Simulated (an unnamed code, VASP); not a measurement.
# BeAgH3: VASP beside the unnamed code

Aim: how closely do two programs agree when they are given the same cell, functional and k mesh? The cell is generated by rule, not measured, and may not be a known phase. The cell is taken from a series of runs on this material, whose earlier steps may have relaxed, scaled, displaced or heated it; both programs get it as it stands.

Method: plane waves, with VASP 6.6.1 beside it; PBE, in the unnamed code.

The structure was built from a prototype and need not be the compound's stable phase.

**1. The structure**

It takes space group Pm-3m (No. 221, cubic). Conventional cell: a = 3.589 Å, b = 3.589 Å, c = 3.589 Å, α = 90.00°, β = 90.00°, γ = 90.00°. Nearest to Ag lie 12 H at 2.54 Å. Be has 6 H at 1.79 Å nearest. Nearest to H lie 2 Be at 1.79 Å. Farther neighbours are not listed.

Structure file:

```xyz
5
Lattice="3.5890 0.0000 0.0000 0.0000 3.5890 0.0000 0.0000 0.0000 3.5890" Properties=species:S:1:pos:R:3 pbc="T T T"
Ag    0.0000    0.0000    0.0000
Be    1.7945    1.7945    1.7945
H     1.7945    1.7945    0.0000
H     1.7945    0.0000    1.7945
H     0.0000    1.7945    1.7945
```

**2. VASP: relaxation of cell and atoms, PBE**

The relaxed volume is the usual yardstick between codes: in a stiff, nearly cubic crystal its relative difference is about their pressure difference at one cell divided by the bulk modulus.

Lines of VASP's logs that name or quote its potential files are left out.

The input, INCAR:

```
PREC = Accurate
ENCUT = 600
EDIFF = 1E-6
ISMEAR = 0
SIGMA = 0.1
LREAL = False
LASPH = True
NELM = 80
ALGO = Normal
ISIF = 3
LWAVE = False
LCHARG = False
GGA = PE
IBRION = 2
NSW = 100
EDIFFG = -0.05
```

The input, POSCAR:

```
BeAgH3
1.0
    3.5890000000      0.0000000000      0.0000000000
    0.0000000000      3.5890000000      0.0000000000
    0.0000000000      0.0000000000      3.5890000000
Ag Be H
1 1 3
Direct
    0.0000000000      0.0000000000      0.0000000000
    0.5000000000      0.5000000000      0.5000000000
    0.5000000000      0.5000000000      0.0000000000
    0.5000000000      0.0000000000      0.5000000000
    0.0000000000      0.5000000000      0.5000000000
```

The input, KPOINTS:

```
Automatic mesh
0
Gamma
  6 6 6
```

The projector-augmented-wave data sets are Ag, Be and H (PBE family, release 64).

Run with:

```bash
> mpirun -np 1 vasp_std > vasp.out
```

Numbers of over 12 decimals in the logs are rounded to 6 here.

The program printed:

```text
[banner, memory and clock lines left out]
POSCAR found type information on POSCAR AgBeH
 POSCAR found :  3 types and       5 ions
 LDA part: xc-table for (Slater+PW92), standard interpolation
 POSCAR, INCAR and KPOINTS ok, starting setup
 FFT: planning ... GRIDC
 FFT: planning ... GRID_SOFT
 FFT: planning ... GRID
 WAVECAR not read
 entering main loop
N       E                     dE             d eps       ncg     rms          rms(c)
DAV:   1     0.590988738848E+02    0.59099E+02   -0.79967E+03   488   0.132E+03
DAV:   2    -0.128154952068E+02   -0.71914E+02   -0.64263E+02   528   0.221E+02
DAV:   3    -0.149214973780E+02   -0.21060E+01   -0.20567E+01   580   0.419E+01
DAV:   4    -0.149390666788E+02   -0.17569E-01   -0.17565E-01   520   0.403E+00
DAV:   5    -0.149392562072E+02   -0.18953E-03   -0.18952E-03   572   0.430E-01    0.554E+00
DAV:   6    -0.140750130489E+02    0.86424E+00   -0.18129E+00   528   0.182E+01    0.495E+00
DAV:   7    -0.139551448698E+02    0.11987E+00   -0.32335E-01   496   0.509E+00    0.217E+00
DAV:   8    -0.139289043162E+02    0.26241E-01   -0.44409E-02   544   0.214E+00    0.431E-01
DAV:   9    -0.139296464843E+02   -0.74217E-03   -0.37919E-03   508   0.644E-01    0.104E-01
DAV:  10    -0.139296075818E+02    0.38902E-04   -0.10868E-04   528   0.128E-01    0.368E-02
DAV:  11    -0.139296180425E+02   -0.10461E-04   -0.22740E-05   532   0.460E-02    0.658E-03
DAV:  12    -0.139296188626E+02   -0.82012E-06   -0.12061E-06   340   0.129E-02
   1 F= -.13929619E+02 E0= -.13929301E+02  d E =-.139296E+02
[...]
2 F= -.14106424E+02 E0= -.14106113E+02  d E =-.176805E+00
[...]
3 F= -.14172351E+02 E0= -.14172007E+02  d E =-.242733E+00
       N       E                     dE             d eps       ncg     rms          rms(c)
DAV:   1    -0.142180153269E+02   -0.45664E-01   -0.69898E-01   480   0.111E+01    0.140E+00
DAV:   2    -0.141758627496E+02    0.42153E-01   -0.14559E-01   500   0.585E+00    0.573E-01
DAV:   3    -0.141751032948E+02    0.75945E-03   -0.27699E-03   492   0.554E-01    0.359E-01
DAV:   4    -0.141747025692E+02    0.40073E-03   -0.40915E-04   496   0.210E-01    0.195E-02
DAV:   5    -0.141746975817E+02    0.49875E-05   -0.37454E-05   496   0.795E-02    0.150E-02
DAV:   6    -0.141746961330E+02    0.14487E-05   -0.64425E-06   508   0.341E-02    0.356E-03
DAV:   7    -0.141746965427E+02   -0.40979E-06   -0.18330E-06   272   0.178E-02
   4 F= -.14174697E+02 E0= -.14174341E+02  d E =-.245078E+00
[... lines that VASP prints between these steps are left out, but for these:]
 ZBRENT: extrapolating
 reached required accuracy - stopping structural energy minimisation
```

Hardware: 1 MPI rank of an x86-64 processor (model not recorded), shared host.

OUTCAR, selected parts (step 2):

```text
 ion  position               nearest neighbor table
   1  0.000  0.000  0.000-
   2  0.500  0.500  0.500-
   3  0.500  0.500  0.000-
   4  0.500  0.000  0.500-
   5  0.000  0.500  0.500-

----------------------------------------------------------------------------------------

  volume of cell :      46.2296

  direct lattice vectors                    reciprocal lattice vectors
     3.589000000  0.000000000  0.000000000     0.278629145  0.000000000  0.000000000
     0.000000000  3.589000000  0.000000000     0.000000000  0.278629145  0.000000000
     0.000000000  0.000000000  3.589000000     0.000000000  0.000000000  0.278629145

 Following reciprocal coordinates:
            Coordinates               Weight
  0.000000  0.000000  0.000000      1.000000
  0.166667  0.000000  0.000000      6.000000
  0.333333  0.000000  0.000000      6.000000
  0.500000  0.000000  0.000000      3.000000
  0.166667  0.166667  0.000000     12.000000
  0.333333  0.166667  0.000000     24.000000
  0.500000  0.166667  0.000000     12.000000
  0.333333  0.333333  0.000000     12.000000
  0.500000  0.333333  0.000000     12.000000
  0.500000  0.500000  0.000000      3.000000
  0.166667  0.166667  0.166667      8.000000
  0.333333  0.166667  0.166667     24.000000
  0.500000  0.166667  0.166667     12.000000
  0.333333  0.333333  0.166667     24.000000
  0.500000  0.333333  0.166667     24.000000
  0.500000  0.500000  0.166667      6.000000
  0.333333  0.333333  0.333333      8.000000
  0.500000  0.333333  0.333333     12.000000
  0.500000  0.500000  0.333333      6.000000
  0.500000  0.500000  0.500000      1.000000
   k-points           NKPTS =     20   k-points in BZ     NKDIM =     20   number of bands    NBANDS=     12
   number of dos      NEDOS =    301   number of ions     NIONS =      5
[...]
9       7.9487      0.00000
     10       8.4316      0.00000
     11      10.8912      0.00000
     12      12.4706      0.00000

 k-point     6 :       0.3333    0.1667    0.0000
  band No.  band energies     occupation
      1      -3.7545      2.00000
      2      -0.7802      2.00000
      3       0.3469      2.00000
      4       0.9647      2.00000
      5       1.1481      2.00000
      6       1.4465      2.00000
      7       2.4672      2.00000
      8       4.4687      2.00000
      9       8.2373      0.00000
     10       9.4047      0.00000
     11      11.1686      0.00000
     12      13.5347      0.00000

 k-point     7 :       0.5000    0.1667    0.0000
  band No.  band energies     occupation
      1      -2.6352      2.00000
      2      -2.0081      2.00000
      3       0.7057      2.00000
      4       0.7147      2.00000
      5       1.0386      2.00000
      6       1.4639      2.00000
      7       2.1576      2.00000
      8       4.4528      2.00000
      9       8.7183      0.00000
     10      10.0753      0.00000
     11      10.3186      0.00000
     12      13.9380      0.00000

 k-point     8 :       0.3333    0.3333    0.0000
  band No.  band energies     occupation
      1      -2.9842      2.00000
      2      -0.4187      2.00000
      3      -0.2601      2.00000
      4       0.9332      2.00000
      5       1.1970      2.00000
      6       1.2622      2.00000
      7       2.1804      2.00000
      8       4.0118      2.00000
      9       7.2349      0.00000
     10       9.8484      0.00000
     11      11.2314      0.00000
     12      13.7884      0.00000

------------------------ aborting loop because EDIFF is reached ----------------------------------------

  FORCE on cell =-STRESS in cart. coord.  units (eV):
  Direction    XX          YY          ZZ          XY          YZ          ZX
  --------------------------------------------------------------------------------------
  augment    92.55717    92.55717    92.55717     0.00000    -0.00000    -0.00000
  -------------------------------------------------------------------------------------
  Total        0.0218049      0.0218049      0.0218049      0.0000000      0.0000000     -0.0000000
  in kB        0.8941036      0.8941036      0.8941036      0.0000000      0.0000000     -0.0000000
  external PRESSURE =       0.8941036 kB  Pullay stress =       0.0000000 kB

 VOLUME and BASIS-vectors are now :
 -----------------------------------------------------------------------------
  energy-cutoff  :      600.00
  volume of cell :       39.07
      direct lattice vectors                 reciprocal lattice vectors
     3.393326867 -0.000000000  0.000000000     0.294696043 -0.000000000  0.000000000
     0.000000000  3.393326867  0.000000000     0.000000000  0.294696043 -0.000000000
    -0.000000000  0.000000000  3.393326867    -0.000000000 -0.000000000  0.294696043

 POSITION                                       TOTAL-FORCE (eV/Angst)
 -----------------------------------------------------------------------------------
      0.00000      0.00000      0.00000         0.000000      0.000000      0.000000
      1.69666      1.69666      1.69666        -0.000000     -0.000000      0.000000
      1.69666      1.69666      0.00000         0.000000     -0.000000      0.000000
      1.69666      0.00000      1.69666         0.000000     -0.000000      0.000000
      0.00000      1.69666      1.69666        -0.000000     -0.000000      0.000000
 -----------------------------------------------------------------------------------
    total drift:                                0.000000     -0.000000     -0.000000

  FREE ENERGIE OF THE ION-ELECTRON SYSTEM (eV)
  ---------------------------------------------------
  free  energy   TOTEN  =       -14.1746965427 eV

  energy  without entropy=      -14.1739862277  energy(sigma->0) =      -14.17434139

 reached required accuracy - stopping structural energy minimisation

[... 12 further parts left out ...]
```

CONTCAR:

```
BeAgH3
   1.00000000000000
     3.3933268674080344   -0.0000000000000000    0.0000000000000000
     0.0000000000000000    3.3933268674080344    0.0000000000000000
    -0.0000000000000000    0.0000000000000000    3.3933268674080339
  Ag              Be              H
     1     1     3
Direct
     0.0000000000000000    0.0000000000000000    0.0000000000000000
     0.5000000000000000    0.5000000000000000    0.5000000000000000
     0.5000000000000000    0.5000000000000000    0.0000000000000000
     0.5000000000000000    0.0000000000000000    0.5000000000000000
     0.0000000000000000    0.5000000000000000    0.5000000000000000
```

The k-mesh is coarse for a metal. After so large a change of volume the plane waves of the start cell no longer fit, so the final stress carries a basis-set error.

**3. The unnamed code: relaxation of cell and atoms, PBE**

Unnamed-code runs on norm-conserving files, of PseudoDojo where its log says so.

The same cell, functional, mesh and smearing now go to the unnamed code, which takes its cutoff from its data sets.

The input, input.yaml:

```yaml
crystal:
  lattice:
    - [3.589, 0.0, 0.0]
    - [0.0, 3.589, 0.0]
    - [0.0, 0.0, 3.589]
  atoms:
    - { symbol: Ag, position: [0.0, 0.0, 0.0] }
    - { symbol: Be, position: [0.5, 0.5, 0.5] }
    - { symbol: H, position: [0.5, 0.5, 0.0] }
    - { symbol: H, position: [0.5, 0.0, 0.5] }
    - { symbol: H, position: [0.0, 0.5, 0.5] }
kpoints:
  mp_grid: { grid: [6, 6, 6] }
hamiltonian:
  xc: pbe
  pseudopotentials: { kind: nc, accuracy: standard }
scf:
  occupations: { method: gaussian, width: 0.1 }
output:
  forces: true
  stress: true
  eigenvalues: true
relax:
  adjacent_minimum: "off"
  f_tol: 0.05
  max_steps: 80
  cell: { stress_tol: 0.5 }
```

Run with:

```bash
> dft run input.yaml --threads 4 --pin off --max-ram 8192MiB --backend cpu --events-out ev --progress --plain --runs-dir out
```

The program printed:

```text
The last accepted step is kept in <dir> (removed where the run ends without a failure and the disk answers)
Engine: dft, x86_64-unknown-linux-gnu
Pseudopotentials: kind: nc
Pseudopotential: Ag, nc, valence charge 19, recommended cutoff 1115.666836 eV (normal), Ag.nc.paw (PseudoDojo's, or run here from an input of PseudoDojo's; its table is named by hamiltonian.pseudopotentials.accuracy)
Pseudopotential: Be, nc, valence charge 4, recommended cutoff 1197.300995 eV (normal), Be.nc.paw (PseudoDojo's, or run here from an input of PseudoDojo's; its table is named by hamiltonian.pseudopotentials.accuracy)
Pseudopotential: H, nc, valence charge 1, recommended cutoff 979.609905 eV (normal), H.nc.paw (PseudoDojo's, or run here from an input of PseudoDojo's; its table is named by hamiltonian.pseudopotentials.accuracy)
Functional definition: PBE
  parameter kappa = 0.804
  parameter beta = 0.066725
  exchange = pbe_x(kappa = kappa, mu = beta*pi^2/3)
  correlation = pbe_c(beta = beta)
Crystal: 5 atoms, lattice volume = 46.230 Å³
Basis set: ecut = 1197.300995 eV, 4385 PW (Γ), exchange–correlation on 90×90×90 points (8 copies of the dense FFT grid, shifted against one another)
Bands: 18, of which v1, the nominal top of the filled ones, is band 13 counted from 1 (12 counted from 0)
Symmetry: 48 space group operations
Space group: Pm-3m (ITA 221), of the structure as read, at distance tolerance 3.6e-5 Å
k-points: 20 of 216
Non-local potential: Ag, projectors of the file, l = 0: 2, l = 1: 2, l = 2: 2
Non-local potential: Be, projectors of the file, l = 0: 2, l = 1: 2
Non-local potential: H, projectors of the file, l = 0: 2, l = 1: 1
Initial density: superposition of atomic densities (chi_scale 0.1, normalization cell, long waves kept (reshape's long-wave potential 0.01 eV rms))
Initial wavefunctions: pseudopotential atomic-orbital guess
Functional: x = pbe(κ = 0.804, μ = 0.219515), c = pbe(β = 0.066725)
SCF iter   1: F=—  HF=-4644.058900 eV  |F-HF|=—  |Δ(HF+E_count)|=         —  Δρ=7.59e-2  dr2=3.68e0  ethr=3.10e-3  ⟨swp⟩=6.0  Hψ=2080  notcnv=0
preconditioner: auto → Resta (q_TF=auto, 2.479 Å⁻¹)  ε∞=8.3  [insulator: Δε(μ)=0.283 eV  Ē_g=8.059 eV  σ=0.100 eV  W_gap=0.55  n_scr=18 (ndim 8)  ℏωp=21.8 eV  f_vac=0.000  D(μ)=0.14/eV (n_scr^D=0)  ε∞_Penn≈8.3]
SCF iter   2: F=—  HF=-4643.151526 eV  |F-HF|=—  |Δ(HF+E_count)|=   9.07e-1  Δρ=3.58e-2  dr2=6.37e-1  ethr=3.10e-3  ⟨swp⟩=3.2  Hψ=783  notcnv=0  defer=17
SCF iter   3: F=—  HF=-4642.940120 eV  |F-HF|=—  |Δ(HF+E_count)|=   2.11e-1  Δρ=1.15e-2  dr2=1.11e-1  ethr=2.45e-3  ⟨swp⟩=2.0  Hψ=590  notcnv=0  defer=19
SCF iter   4: F=—  HF=-4642.905634 eV  |F-HF|=—  |Δ(HF+E_count)|=   3.45e-2  Δρ=3.53e-3  dr2=5.49e-3  ethr=4.26e-4  ⟨swp⟩=2.3  Hψ=540  notcnv=0  defer=19
SCF iter   5: F=—  HF=-4642.905683 eV  |F-HF|=—  |Δ(HF+E_count)|=   4.91e-5  Δρ=9.75e-4  dr2=3.82e-4  ethr=2.11e-5  ⟨swp⟩=2.8  Hψ=679  notcnv=0  defer=16
SCF iter   6: F=—  HF=-4642.905608 eV  |F-HF|=—  |Δ(HF+E_count)|=   7.53e-5  Δρ=1.06e-4  dr2=5.33e-6  ethr=1.47e-6  ⟨swp⟩=2.3  Hψ=562  notcnv=0  defer=16
SCF iter   7: F=—  HF=-4642.905490 eV  |F-HF|=—  |Δ(HF+E_count)|=   1.18e-4  Δρ=2.59e-5  dr2=1.84e-7  ethr=2.05e-8  ⟨swp⟩=2.0  Hψ=547  notcnv=0  defer=16
SCF iter   8: F=-4642.905490 eV  HF=-4642.905490 eV  |F-HF|=2.61e-8  |Δ(HF+E_count)|=   1.86e-8  Δρ=9.11e-6  dr2=3.70e-8  ethr=3.85e-10  ⟨swp⟩=11.4  Hψ=2004  notcnv=0
SCF 1 converged in 8 iterations: F = -4642.905490 eV  dr2 = 3.70e-8
relax step   1: F+E_penalty+E_count = -4642.90548977 eV  Δ(F+E_penalty+E_count) = +0.000e0 eV  max|allowed force component| = 2.342e-29 eV/Å  Δτ_max = 0.0000 Å  P = -9.519 GPa  Ω = 46.230 Å³  (8 SCF iters, dr2 threshold 1.00e-7 eV, accepted)
[...]
relax step   2: F+E_penalty+E_count = -4643.14476909 eV  Δ(F+E_penalty+E_count) = -2.393e-1 eV  max|allowed force component| = 5.314e-29 eV/Å  Δτ_max = 0.0000 Å  P = -1.251 GPa  Ω = 39.793 Å³  energy of the carried Pulay correction = +3.804e-4 eV  (6 SCF iters, dr2 threshold 5.00e-7 eV, accepted)
[...]
relax step   3: F+E_penalty+E_count = -4643.14711807 eV  Δ(F+E_penalty+E_count) = -2.349e-3 eV  max|allowed force component| = 3.379e-29 eV/Å  Δτ_max = 0.0000 Å  P = +0.383 GPa  Ω = 38.972 Å³  energy of the carried Pulay correction = +4.330e-4 eV  (5 SCF iters, dr2 threshold 5.00e-7 eV, accepted)
[...]
relax step   4: F+E_penalty+E_count = -4643.14688778 eV  Δ(F+E_penalty+E_count) = +2.303e-4 eV  max|allowed force component| = 2.703e-29 eV/Å  Δτ_max = 0.0000 Å  P = +0.383 GPa  Ω = 38.972 Å³  stress off target by 3.83e-1 GPa  SCF on the basis re-selected at this cell (its energy is not comparable with the rows above)  (4 SCF iters)
basis re-selected at this cell: Δ(F+E_penalty+E_count) = +2.303e-4 eV, ΔP = -0.000 GPa vs the last step (what re-selecting the basis moved, of the pressure what is left beyond the Pulay correction that the steps carried, after the strain that the cell walked since its last selection, with what the two solves' SCF thresholds leave and, on support functions, any second-order correction that the steps lacked; it is no measure of the basis error at this ecutwfc). The dense FFT grid was sized anew with the basis: this SCF ran on 40×40×40 points, the steps before it on 45×45×45, so part of this shift can come from that change (see relax.cell in the input reference). [rest of the remark cut]
SCF converged after 4 iterations
Free energy (F): -4643.146888 eV
Harris-Foulkes:  -4643.146888 eV  (|F-HF|=7.28e-12)
Internal energy: -4643.146179 eV  (E = F + TS)
E sigma→0 (E₀):  -4643.146533 eV
Entropy (-TS):   -0.000709 eV (-0.142 meV/atom)
Fermi energy:    10.303568 eV
--- Per-component energies (eV) ---
  E_band       = -532.222758
  E_kinetic    = 1729.921748
  E_local      = -3977.720685  (includes V_loc(G=0)·N_el)
  E_nonlocal   = -302.406260
  E_hartree    = 1334.036834
  E_xc         = -725.202924
  E_vxc        = -650.090583  (∫ρ·V_xc dr)
  E_ewald      = -2701.774894
  E_smearing   = -0.000709  (= −TS)
  E_closure    = 0.000000  (closes the sum)
  Σ components = -4643.146888   (vs F -4643.146888, Δ=0.00e0)
--- Forces (eV/Å), atoms counted from 1 ---
  atom   1  Ag     0.00000000     0.00000000     0.00000000
  atom   2  Be    -0.00000000     0.00000000     0.00000000
  atom   3  H     -0.00000000    -0.00000000    -0.00000000
  atom   4  H      0.00000000     0.00000000    -0.00000000
  atom   5  H      0.00000000     0.00000000     0.00000000
  max |Σ_I F_I| component: 3.31e-29 eV/Å
--- Stress (GPa, compression-positive) ---
        0.383193      -0.000000      -0.000000
       -0.000000       0.383193       0.000000
       -0.000000       0.000000       0.383193
  P = ⅓ Tr σ = 0.3832 GPa (3.832 kbar)
--- Band table (eV; the first three rows and the last of 20) ---
  k-point 0: bands = [... 9 lower, 6.0412, 6.0412, 10.3143, 10.3143, 12.0758, 12.0758, 12.0758, 15.7870, ... 1 higher]
  k-point 1: bands = [... 9 lower, 5.8931, 6.0520, 8.4271, 10.0712, 12.5499, 12.5499, 13.5941, 16.9019, ... 1 higher]
  k-point 2: bands = [... 9 lower, 5.6283, 6.0735, 6.9898, 9.5449, 13.7167, 13.7167, 14.4185, 19.1813, ... 1 higher]
  k-point 19: bands = [... 9 lower, 6.4176, 8.5988, 8.5988, 8.5988, 10.1147, 12.1192, 12.1192, 12.1192, ... 1 higher]
--- Relaxed structure (3 steps of the walk, 3 accepted, 1 SCFs on fresh bases) ---
  F+E_penalty+E_count = -4643.14688778 eV   max|allowed force component| = 2.703e-29 eV/Å   (the final SCF, on the basis selected at the relaxed cell)
  cell:  # Å, volume = 38.9725 Å³
    - [3.390414, 0, 0]
    - [0, 3.390414, 0.0]
    - [0, 0.0, 3.390414]
  atoms:
    - { symbol: Ag, position: [0, 0, 0] }
    - { symbol: Be, position: [0.500000, 0.500000, 0.500000] }
    - { symbol: H, position: [0.500000, 0.500000, 0] }
    - { symbol: H, position: [0.500000, 0, 0.500000] }
    - { symbol: H, position: [0, 0.500000, 0.500000] }
```

Wall time 7 s (4 threads of Intel Xeon at 2.70GHz, shared host); peak memory 0.48 GiB.

The column dr2 measures how far the density is from self-consistency, as an energy; F and HF (Harris–Foulkes) agree once it is small.

**4. Side by side**

Known differences besides the potentials themselves: the data sets hold 26 valence electrons in the unnamed code (on norm-conserving files, of PseudoDojo where its log says so) and 16 in VASP; the cutoff is 1197.3 eV in the unnamed code and 600 eV in VASP; the unnamed code adds a Pulay correction to the stress that steers its cell, VASP none. Total energies have different zeros and are not compared.

Both answers:

| quantity | unnamed code | VASP | difference |
| --- | --- | --- | --- |
| volume (Å³) | 38.97 | 39.07 | -0.26 % |
| edge a after relaxation, in the typed setting (Å) | 3.390 | 3.393 | -0.09 % |

**5. Summary of results**

* difference in volume (relaxation of cell and atoms, PBE): -0.26 %

**Reading.** The difference in volume is -0.26 % (relaxation of cell and atoms, PBE), within the 1.2 % picked in this series as the mark of a large difference, as far as the stopping tolerances let one tell. The data sets hold unlike numbers of valence electrons (26 in the unnamed code and 16 in VASP), so part of the differences may come from the potentials. Such differences can come from data sets, numerical settings and the points named under the comparisons, not from the functional's error against experiment.

[Lines on the potential files, build, host, timing and source positions are cut from VASP's logs without a mark.]

[Logs are printed without paths, hosts, clocks, repeated set-up lines and the standing remarks that a program may print on its own settings, such as how far it seeks lower states.]

[Hosts, paths, dates, database ids (printed as entryN), source tags and the programs' standing remarks are cut or masked in the printed files.]

[VASP runs that did not converge can be left out without a line of their own.]
